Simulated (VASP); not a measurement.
These are LDA (Ceperley-Alder, Perdew-Zunger), VASP's LDA PAW potentials (set 64) (plane waves; VASP) values and carry that method's errors.

Gaps are without spin-orbit coupling.

### Question
Order these relaxed crystals by band gap, smallest first: CaO, Fm-3m (225); HgS, P3_221 (154); BeS, F-43m (216); BaO2, Cmmm (65). This BaO2 cell isn't the ordinary tetragonal phase: it was relaxed within its symmetry and is elastically unstable at this level.

### Answer
HgS, P3_221 (154) (0.93 eV), BaO2, Cmmm (65) (1.46 eV), BeS, F-43m (216) (2.83 eV), CaO, Fm-3m (225) (3.43 eV)
